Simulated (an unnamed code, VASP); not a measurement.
**Cross-check of Ti between VASP and the unnamed code**

One calculation is typed for both programs; each brings its own data sets and cutoff. How far apart do they land? The cell is taken from a series of runs on this material, whose earlier steps may have relaxed or scaled it; both programs get it as it stands.

Method: plane waves, with VASP 6.6.1 beside it; single point at PBEsol, in the unnamed code.

## (1) The structure

It takes space group I4/mmm (No. 139, tetragonal). Conventional cell: a = 4.538 Å, b = 4.538 Å, c = 6.417 Å, α = 90.00°, β = 90.00°, γ = 90.00°. Ti has 8 Ti at 2.76 to 2.80 Å nearest. Nearest to Ti lie 8 Ti at 2.76 to 2.80 Å.

## (2) the unnamed code: single point, PBEsol

The unnamed code runs on its PAW soft_1 files.

With cell and atoms fixed, the geometry can't cause a difference; cores, projectors, grids and the points listed under the comparison can.

Input file input.yaml:

```yaml
crystal:
  lattice:
    - [0.0, 3.208603651, 3.208603651]
    - [3.208603651, 0.0, 3.208603651]
    - [3.208603651, 3.208603651, 0.0]
  atoms:
    - { symbol: Ti, position: [0.0, 0.0, 0.0] }
    - { symbol: Ti, position: [0.2437667589, 0.2562332411, 0.2562332411] }
    - { symbol: Ti, position: [0.5, 0.5, 0.5] }
    - { symbol: Ti, position: [0.7562332411, 0.7437667589, 0.7437667589] }
kpoints:
  mp_grid: { grid: [12, 12, 12] }
hamiltonian:
  xc: pbesol
  pseudopotentials: { kind: paw, paw: { folder: soft_1 }, xc_functional: pbe }
scf:
  occupations: { method: methfessel_paxton, width: 0.2 }
output:
  forces: true
  stress: true
  eigenvalues: true
```

Command:

```sh
$ dft run input.yaml --threads 4 --pin off --max-ram 16384MiB --backend cpu --events-out ev --progress --plain --runs-dir out
```

Numbers of over 12 decimals in the logs are rounded to 6 here.

Log:

```text
Engine: dft, aarch64-unknown-linux-gnu
Pseudopotentials: kind: paw
Pseudopotential: Ti, paw, valence charge 12, recommended cutoff 420 eV (normal), soft_1/Ti.paw
Functional definition: PBEsol
  exchange = pbesol_x
  correlation = pbesol_c
Crystal: 4 atoms, lattice volume = 66.066 Å³
Basis set: ecut = 420 eV, 1243 PW (Γ), exchange–correlation on 64×64×64 points (8 copies of the dense FFT grid, shifted against one another)
Bands: 29, of which v1, the nominal top of the filled ones, is band 24 counted from 1 (23 counted from 0)
Symmetry: 16 space group operations
Space group: I4/mmm (ITA 139), of the structure as read, at distance tolerance 4.0e-5 Å
k-points: 163 of 1728
Non-local potential: Ti, projectors of the file, l = 0: 3, l = 1: 2, l = 2: 3, l = 3: 1
PAW form: soft (Blöchl's): semilocal exchange-correlation on the pseudo side does not see the compensation charge
PAW frozen core: Ti, regenerated for the run's functional, and the local potential with it (the file was generated under x = pbe(κ = 0.804, μ = 0.219515), c = pbe(β = 0.066725))
PAW one-centre angular grid: Ti, 590 points (default); XC on 64 Gauss nodes
Initial density: superposition of atomic densities (chi_scale 0.1, normalization cell)
Initial wavefunctions: pseudopotential atomic-orbital guess
Functional: x = pbesol(κ = 0.804, μ = 0.123457), c = pbesol(β = 0.046)
SCF iter   1: F=—  HF=-9895.996303 eV  |F-HF|=—  |Δ(HF+E_count)|=         —  Δρ=5.90e-2  dr2=2.44e0  ethr=3.10e-3  ⟨swp⟩=3.9  Hψ=15375  notcnv=0
preconditioner: auto → Kerker (q_TF=auto, 2.587 Å⁻¹)  [metal: Δε(μ)=0.003 eV  Ē_g=2.587 eV  σ=0.200 eV  W_gap=0.01  n_scr=14 (ndim 8)  ℏωp=18.3 eV  f_vac=0.000  D(μ)=8.11/eV (n_scr^D=112)]
SCF iter   2: F=—  HF=-9895.355424 eV  |F-HF|=—  |Δ(HF+E_count)|=   6.41e-1  S|Δr|=    0.00e0  Δρ=2.67e-2  dr2=5.45e-1  ethr=3.10e-3  ⟨swp⟩=2.1  Hψ=8051  notcnv=0
SCF iter   3: F=—  HF=-9895.187418 eV  |F-HF|=—  |Δ(HF+E_count)|=   1.68e-1  S|Δr|=    0.00e0  Δρ=4.16e-3  dr2=7.51e-3  ethr=1.14e-3  ⟨swp⟩=2.3  Hψ=7243  notcnv=0
SCF iter   4: F=—  HF=-9895.187883 eV  |F-HF|=—  |Δ(HF+E_count)|=   4.65e-4  S|Δr|=    0.00e0  Δρ=5.40e-4  dr2=1.26e-4  ethr=1.56e-5  ⟨swp⟩=2.2  Hψ=6703  notcnv=0
SCF iter   5: F=—  HF=-9895.187890 eV  |F-HF|=—  |Δ(HF+E_count)|=   7.56e-6  S|Δr|=    0.00e0  Δρ=1.92e-4  dr2=2.68e-5  ethr=2.63e-7  ⟨swp⟩=2.7  Hψ=8573  notcnv=0
SCF iter   6: F=—  HF=-9895.187892 eV  |F-HF|=—  |Δ(HF+E_count)|=   1.16e-6  S|Δr|=    0.00e0  Δρ=4.58e-5  dr2=1.18e-6  ethr=5.58e-8  ⟨swp⟩=2.0  Hψ=5892  notcnv=0
SCF iter   7: F=—  HF=-9895.187892 eV  |F-HF|=—  |Δ(HF+E_count)|=   1.62e-7  S|Δr|=    0.00e0  Δρ=1.47e-5  dr2=1.23e-7  ethr=2.08e-10  ⟨swp⟩=5.9  Hψ=18748  notcnv=0
SCF iter   8: F=-9895.187892 eV  HF=-9895.187892 eV  |F-HF|=1.09e-9  |Δ(HF+E_count)|=   3.14e-8  S|Δr|=    0.00e0  Δρ=2.12e-6  dr2=1.96e-9  ethr=2.08e-10  ⟨swp⟩=4.1  Hψ=14600  notcnv=0
SCF 1 converged in 8 iterations: F = -9895.187892 eV  dr2 = 1.96e-9
  greatest PAW one-centre occupation: 0.999 electrons in one spin orbital (limit 2), on the Ti atom at site 2 (counted from 0), in its partial waves of l = 0
SCF converged after 8 iterations
Stability not checked: this state was not tested for a lower state beside it, because cold or Methfessel-Paxton smearing, or corrected tetrahedra, fill the levels in a way that the test cannot read (fill_not_monotonic; see scf.lower_state_search)
Free energy (F): -9895.187892 eV
Harris-Foulkes:  -9895.187892 eV  (|F-HF|=1.09e-9)
Internal energy: -9895.191430 eV  (E = F + TS)
E sigma→0 (E₀):  -9895.188776 eV
Entropy (-TS):   0.003539 eV (0.885 meV/atom)
Fermi energy:    13.699687 eV
--- Per-component energies (eV) ---
  E_band       = -591.357947
  E_kinetic    = 1129.964595
  E_local      = -3386.847591  (includes V_loc(G=0)·N_el)
  E_nonlocal   = 249.191319
  E_hartree    = 1347.229296
  E_xc         = -461.934687
  E_vxc        = -581.210560  (∫ρ·V_xc dr)
  E_paw        = -4070.509722  (= ΣΔE_a)
  E_vpaw       = -696.916159  (= ΣTr[D̂ρ^β])
  E_aug_tail   = -0.000308  (compensation charges beyond the density's cutoff)
  E_ewald      = -4702.841871
  E_core_change = 0.557538  (= ΣΔE_core)
  E_smearing   = 0.003539  (= −TS)
  E_closure    = -0.000000  (closes the sum)
  Σ components = -9895.187892   (vs F -9895.187892, Δ=0.00e0)
--- Forces (eV/Å), atoms counted from 1 ---
  atom   1  Ti     0.00000000    -0.00000000     0.00000000
  atom   2  Ti     0.07287591    -0.00000000     0.00000000
  atom   3  Ti     0.00000000    -0.00000000    -0.00000000
  atom   4  Ti    -0.07287591     0.00000000     0.00000000
  max |Σ_I F_I| component: 1.39e-17 eV/Å
--- Stress (GPa, compression-positive) ---
        0.005709       0.000000       0.000000
        0.000000       0.046355       0.000000
        0.000000       0.000000       0.046355
  P = ⅓ Tr σ = 0.0328 GPa (0.328 kbar)
--- Band table (eV; the first three rows and the last of 163) ---
  k-point 0: bands = [... 20 lower, 13.0653, 13.0686, 13.0686, 13.0693, 13.0723, 14.7229, 14.7352, 14.7352, ... 1 higher]
  k-point 1: bands = [... 20 lower, 13.0069, 13.0093, 13.1333, 13.1429, 13.1454, 14.6930, 14.7010, 14.8137, ... 1 higher]
  k-point 2: bands = [... 20 lower, 12.9803, 12.9871, 12.9895, 13.2060, 13.2082, 14.5858, 14.5926, 15.0578, ... 1 higher]
  k-point 162: bands = [... 20 lower, 13.6328, 13.6328, 13.6931, 13.7012, 13.8121, 13.9328, 13.9328, 13.9345, ... 1 higher]
```

Wall time 5.2 s (4 threads of Arm Neoverse V1, shared host); peak memory 0.52 GiB.

Reading the cycles: dr2 is the Hartree energy of the density residual (eV), the measure of convergence; HF is the Harris–Foulkes estimate of the energy, which meets the free energy F at convergence.

The run ends at a pressure of 0.03 GPa, with forces up to 0.073 eV/Å.

## (3) VASP: single point, PBEsol

The same cell, functional, mesh and smearing now go to VASP, with its own data sets and cutoff.

Lines of VASP's logs that name or quote its potential files are left out.

Input file INCAR:

```
SYSTEM = Ti
PREC = Accurate
ENCUT = 500
EDIFF = 1E-06
NELM = 120
ISMEAR = 1
SIGMA = 0.2
LREAL = .FALSE.
ALGO = Normal
GGA = PS
NBANDS = 30
LASPH = .TRUE.
LORBIT = 11
LWAVE = .FALSE.
LCHARG = .FALSE.
ISIF = 2
GGA_COMPAT = .FALSE.
KPAR = 2
```

Input file POSCAR:

```
Ti
1.0
    0.0000000000      3.2086036510      3.2086036510
    3.2086036510      0.0000000000      3.2086036510
    3.2086036510      3.2086036510      0.0000000000
Ti
4
Direct
    0.0000000000      0.0000000000      0.0000000000
    0.2437667589      0.2562332411      0.2562332411
    0.5000000000      0.5000000000      0.5000000000
    0.7562332411      0.7437667589      0.7437667589
```

Input file KPOINTS:

```
Automatic mesh
0
Gamma
12 12 12
0 0 0
```

Potentials, in the order of the species: Ti_sv (PBE family, release 64).

Command:

```sh
$ mpirun -np 2 vasp_std
```

Log:

```text
[banner, memory and clock lines left out]
running    2 mpi-ranks, on    1 nodes
 distrk:  each k-point on    1 cores,    2 groups
 distr:  one band on    1 cores,    1 groups

 POSCAR found type information on POSCAR Ti
 POSCAR found :  1 types and       4 ions
|                                                                             |
|               ----> ADVICE to this user running VASP <----                  |
|                                                                             |
|     You enforced a specific xc type in the INCAR file but a different       |
|     [... a line on the potential file left out ...]
|     I HOPE YOU KNOW WHAT YOU ARE DOING!                                     |
|                                                                             |

 LDA part: xc-table for (Slater+PW92), standard interpolation
 POSCAR, INCAR and KPOINTS ok, starting setup
 FFT: planning ... GRIDC
 FFT: planning ... GRID_SOFT
 FFT: planning ... GRID
 WAVECAR not read
 entering main loop
       N       E                     dE             d eps       ncg     rms          rms(c)
DAV:   1     0.605995846768E+03    0.60600E+03   -0.23948E+04  9780   0.196E+03
DAV:   2     0.391644002930E+02   -0.56683E+03   -0.55537E+03  9828   0.578E+02
DAV:   3    -0.301996643231E+02   -0.69364E+02   -0.66326E+02 16760   0.173E+02
DAV:   4    -0.369360062366E+02   -0.67363E+01   -0.66549E+01 14666   0.499E+01
DAV:   5    -0.372442956982E+02   -0.30829E+00   -0.30774E+00 15320   0.930E+00    0.182E+01
DAV:   6    -0.328685633521E+02    0.43757E+01   -0.16012E+01 11752   0.361E+01    0.431E+00
DAV:   7    -0.328928363022E+02   -0.24273E-01   -0.15963E+00 13990   0.770E+00    0.287E+00
DAV:   8    -0.329746631793E+02   -0.81827E-01   -0.65502E-01 12174   0.840E+00    0.127E+00
DAV:   9    -0.329510401818E+02    0.23623E-01   -0.17047E-01 12818   0.522E+00    0.611E-01
DAV:  10    -0.329439490307E+02    0.70912E-02   -0.40380E-02 12794   0.255E+00    0.151E-01
DAV:  11    -0.329446469913E+02   -0.69796E-03   -0.55741E-03 12716   0.678E-01    0.120E-01
DAV:  12    -0.329446758528E+02   -0.28862E-04   -0.56349E-04 14244   0.210E-01    0.342E-02
DAV:  13    -0.329446591436E+02    0.16709E-04   -0.59403E-05 13364   0.904E-02    0.495E-03
DAV:  14    -0.329446594285E+02   -0.28496E-06   -0.51033E-06 11620   0.254E-02
   1 F= -.32944659E+02 E0= -.32945881E+02  d E =0.366466E-02
```

Hardware: 2 MPI ranks of Intel Xeon Platinum 8259CL at 2.50GHz (Skylake/Cascade Lake), shared host.

OUTCAR, selected parts (step 3):

```text
ion  position               nearest neighbor table
   1  0.000  0.000  0.000-   4 2.76   4 2.76   2 2.76   2 2.76   4 2.80   4 2.80   2 2.80   2 2.80

  LATTYP: Found a face centered cubic cell.
 ALAT       =     6.4172073020

 Subroutine GETGRP returns: Found 16 space group operations
 (whereof  8 operations were pure point group operations)

The static configuration has the point symmetry D_2h.
 The point group associated with its full space group is D_4h.

 Found    163 irreducible k-points:

   k-points           NKPTS =    163   k-points in BZ     NKDIM =    163   number of bands    NBANDS=     30

   dimension x,y,z NGX =    36 NGY =   36 NGZ =   36
   dimension x,y,z NGXF=    72 NGYF=   72 NGZF=   72

   ENCUT  =  500.0 eV  36.75 Ry    6.06 a.u.   8.27  8.27  8.27*2*pi/ulx,y,z

   NELECT =      48.0000    total number of electrons

 k-points in reciprocal lattice and weights: Automatic mesh
   0.00000000  0.00000000  0.00000000       0.001
   0.08333333  0.00000000  0.00000000       0.005
   0.16666667  0.00000000  0.00000000       0.005
   0.25000000  0.00000000  0.00000000       0.005
   0.33333333  0.00000000  0.00000000       0.005
   0.41666667  0.00000000  0.00000000       0.005
   0.50000000  0.00000000  0.00000000       0.002
   0.08333333  0.08333333  0.00000000       0.002
   0.00000000  0.08333333  0.08333333       0.001
[...]
-0.25000000  0.50000000  0.25000000       0.002
   0.50000000  0.25000000 -0.25000000       0.001

 average (electrostatic) potential at core
       1 -71.5521       2 -71.5453       3 -71.5521       4 -71.5453

 E-fermi :   8.4885

 k-point     1 :       0.0000    0.0000    0.0000
  band No.  band energies     occupation
    ...
     21       7.8573      2.00008
     22       7.8605      2.00008
     23       7.8605      2.00008
     24       7.8612      2.00009
     25       7.8642      2.00009
     26       9.5065     -0.00000
     27       9.5188     -0.00000
     28       9.5188     -0.00000
     29      11.3937     -0.00000
     30      11.4050     -0.00000

 k-point     2 :       0.0833    0.0000    0.0000
  band No.  band energies     occupation
    ...
     21       7.7985      2.00001
     22       7.8009      2.00001
     23       7.9253      2.00050
     24       7.9353      2.00065
     25       7.9378      2.00069
     26       9.4767     -0.00000
     27       9.4847     -0.00000
     28       9.5969     -0.00000
     29      11.3680     -0.00000
     30      11.3792     -0.00000

 k-point     3 :       0.1667    0.0000    0.0000
  band No.  band energies     occupation
    ...
     21       7.7706      2.00000
     22       7.7781      2.00001
     23       7.7805      2.00001
     24       7.9987      2.00290
     25       8.0009      2.00304
     26       9.3698     -0.00000
     27       9.3765     -0.00000
     28       9.8399     -0.00000
     29      11.3113     -0.00000
     30      11.3230     -0.00000

  Total       -0.1138959     -0.0962350     -0.0962350     -0.0000000      0.0000000     -0.0000000
  in kB       -2.7621065     -2.3338089     -2.3338089     -0.0000000      0.0000000     -0.0000000
  external PRESSURE =      -2.4765747 kB  Pullay stress =       0.0000000 kB

  energy-cutoff  :      500.00
  volume of cell :       66.07
      direct lattice vectors                 reciprocal lattice vectors
     0.000000000  3.208603651  3.208603651    -0.155831026  0.155831026  0.155831026
     3.208603651  0.000000000  3.208603651     0.155831026 -0.155831026  0.155831026
     3.208603651  3.208603651  0.000000000     0.155831026  0.155831026 -0.155831026

 POSITION                                       TOTAL-FORCE (eV/Angst)
 -----------------------------------------------------------------------------------
      0.00000      0.00000      0.00000         0.000000      0.000000     -0.000000
      1.64430      1.60430      1.60430         0.071829      0.000000     -0.000000
      3.20860      3.20860      3.20860         0.000000      0.000000      0.000000
      4.77291      4.81291      4.81291        -0.071829      0.000000     -0.000000
 -----------------------------------------------------------------------------------
    total drift:                                0.000000      0.000000      0.000000

  FREE ENERGIE OF THE ION-ELECTRON SYSTEM (eV)
  ---------------------------------------------------
  free  energy   TOTEN  =       -32.9446594285 eV

  energy  without entropy=      -32.9483240928  energy(sigma->0) =      -32.94588098

 total charge
# of ion       s       p       d       tot
------------------------------------------
    1        2.255   6.119   1.957  10.331
    2        2.255   6.119   1.958  10.332
    3        2.255   6.119   1.957  10.331
    4        2.255   6.119   1.958  10.332
--------------------------------------------------
tot          9.019  24.477   7.830  41.325

[... 3 further parts left out ...]
```

The PAW data sets were made with PBE, which is usual practice but a small mismatch for other functionals.

## (4) Side by side

Known differences besides the PAW data sets themselves: the cutoff is 420 eV in the unnamed code and 500 eV in VASP; the unnamed code makes its cores anew for this functional, VASP keeps those of its PBE data sets. Total energies have different zeros and are not compared.

Both answers:

| quantity | unnamed code | VASP | difference |
| --- | --- | --- | --- |
| pressure (GPa) | 0.03 | -0.25 | +0.28 |

Forces (eV/Å; atoms numbered as in POSCAR):

| atom | unnamed code x, y, z | VASP x, y, z |
| --- | --- | --- |
| Ti1 | 0.000, 0.000, 0.000 | 0.000, 0.000, 0.000 |
| Ti2 | 0.073, 0.000, 0.000 | 0.072, 0.000, 0.000 |
| Ti3 | 0.000, 0.000, 0.000 | 0.000, 0.000, 0.000 |
| Ti4 | -0.073, 0.000, 0.000 | -0.072, 0.000, 0.000 |

The forces differ by 0.4 meV/Å r.m.s., which is 1.5 % of the r.m.s. force of 0.03 eV/Å (both taken over all components).

## (5) the unnamed code: single point, PBEsol

A single point gives forces, pressure and levels at one fixed geometry, so differences don't come from the geometry; what else differs is listed under the comparison.

The cell is taken from a series of runs on this material, whose earlier steps may have relaxed or scaled it; both programs get it as it stands.

input.yaml, the sections that differ from step 2:

```yaml
crystal:
  lattice:
    - [0.0, 3.208603651, 3.208603651]
    - [3.208603651, 0.0, 3.208603651]
    - [3.208603651, 3.208603651, 0.0]
  atoms:
    - { symbol: Ti, position: [0.0, 0.0, 0.0] }
    - { symbol: Ti, position: [0.2375335179, 0.2624664821, 0.2624664821] }
    - { symbol: Ti, position: [0.5, 0.5, 0.5] }
    - { symbol: Ti, position: [0.7624664821, 0.7375335179, 0.7375335179] }
# kpoints, hamiltonian, scf, output: as in step 2
```

Command:

```sh
$ dft run input.yaml --threads 4 --pin off --max-ram 16384MiB --backend cpu --events-out ev --progress --plain --runs-dir out
```

Log:

```text
[...]
Crystal: 4 atoms, lattice volume = 66.066 Å³
Basis set: ecut = 420 eV, 1243 PW (Γ), exchange–correlation on 64×64×64 points (8 copies of the dense FFT grid, shifted against one another)
Bands: 29, of which v1, the nominal top of the filled ones, is band 24 counted from 1 (23 counted from 0)
Symmetry: 16 space group operations
[...]
k-points: 163 of 1728
[...]
k-point 0: bands = [... 20 lower, 13.0566, 13.0686, 13.0686, 13.0719, 13.0838, 14.6951, 14.7444, 14.7444, ... 1 higher]
  k-point 1: bands = [... 20 lower, 13.0022, 13.0114, 13.1326, 13.1384, 13.1488, 14.6756, 14.7103, 14.8152, ... 1 higher]
  k-point 2: bands = [... 20 lower, 12.9765, 12.9815, 12.9928, 13.2013, 13.2103, 14.5745, 14.6023, 15.0591, ... 1 higher]
  k-point 162: bands = [... 20 lower, 13.5175, 13.5175, 13.6880, 13.7068, 13.7464, 13.9907, 14.0296, 14.0296, ... 1 higher]
[key lines of the parts left out:]
SCF converged after 8 iterations
Free energy (F): -9895.195377 eV
Fermi energy:    13.696908 eV
P = ⅓ Tr σ = 0.2003 GPa (2.003 kbar)
```

Run time: 4.8 s. Hardware: 4 threads of Arm Neoverse V1, shared host; peak memory 0.52 GiB.

The run ends at a pressure of 0.20 GPa, with forces up to 0.10 eV/Å.

## (6) VASP: single point, PBEsol

The same cell, functional, mesh and smearing now go to VASP, with its own data sets and cutoff.

INCAR is that of step 3.

Input file POSCAR:

```
Ti
1.0
    0.0000000000      3.2086036510      3.2086036510
    3.2086036510      0.0000000000      3.2086036510
    3.2086036510      3.2086036510      0.0000000000
Ti
4
Direct
    0.0000000000      0.0000000000      0.0000000000
    0.2375335179      0.2624664821      0.2624664821
    0.5000000000      0.5000000000      0.5000000000
    0.7624664821      0.7375335179      0.7375335179
```

KPOINTS is that of step 3.

Command:

```sh
$ mpirun -np 2 vasp_std
```

Log:

```text
[banner, memory and clock lines left out]
running    2 mpi-ranks, on    1 nodes
[...]
[... a notice as in an earlier step ...]

 LDA part: xc-table for (Slater+PW92), standard interpolation
 POSCAR, INCAR and KPOINTS ok, starting setup
[...]
entering main loop
       N       E                     dE             d eps       ncg     rms          rms(c)
DAV:   1     0.605765394362E+03    0.60577E+03   -0.23949E+04  9780   0.196E+03
DAV:   2     0.391407483007E+02   -0.56662E+03   -0.55511E+03  9822   0.578E+02
DAV:   3    -0.301855379442E+02   -0.69326E+02   -0.66260E+02 16766   0.173E+02
DAV:   4    -0.369356838772E+02   -0.67501E+01   -0.66619E+01 14720   0.498E+01
[...]
DAV:  13    -0.329520632728E+02    0.25643E-04   -0.12213E-04 12882   0.132E-01    0.655E-03
DAV:  14    -0.329520637053E+02   -0.43254E-06   -0.11996E-05 12930   0.291E-02    0.403E-03
DAV:  15    -0.329520644800E+02   -0.77471E-06   -0.14766E-06  7768   0.164E-02
   1 F= -.32952064E+02 E0= -.32952511E+02  d E =0.134030E-02
```

Hardware: 2 MPI ranks of Intel Xeon Platinum 8259CL at 2.50GHz (Skylake/Cascade Lake), shared host.

From OUTCAR (step 6):

```text
  Total       -0.0671841     -0.0034003     -0.0034003      0.0000000     -0.0000000      0.0000000
  in kB       -1.6292920     -0.0824621     -0.0824621      0.0000000     -0.0000000      0.0000000
  external PRESSURE =      -0.5980720 kB  Pullay stress =       0.0000000 kB

 POSITION                                       TOTAL-FORCE (eV/Angst)
 -----------------------------------------------------------------------------------
      0.00000      0.00000      0.00000         0.000000     -0.000000     -0.000000
      1.68430      1.60430      1.60430         0.102637     -0.000000     -0.000000
      3.20860      3.20860      3.20860         0.000000      0.000000      0.000000
      4.73291      4.81291      4.81291        -0.102637     -0.000000     -0.000000
 -----------------------------------------------------------------------------------
    total drift:                                0.000000      0.000000      0.000000

  FREE ENERGIE OF THE ION-ELECTRON SYSTEM (eV)
  ---------------------------------------------------
  free  energy   TOTEN  =       -32.9520644800 eV

  energy  without entropy=      -32.9534047847  energy(sigma->0) =      -32.95251125

[... 2 parts as in an earlier step ...]

[... 1 further part left out ...]
[key lines of the parts left out:]
E-fermi :   8.4854
```

The run ends at a pressure of -0.06 GPa, with forces up to 0.10 eV/Å.

(Continued in part 2 of 2.)

[Lines on the potential files, build, host, timing and source positions are cut from VASP's logs without a mark.]

[Logs are printed without paths, hosts, clocks, repeated set-up lines and the standing remarks that a program may print on its own settings, such as how far it seeks lower states.]

[Hosts, paths, dates, database ids (printed as entryN), source tags and the programs' standing remarks are cut or masked in the printed files.]
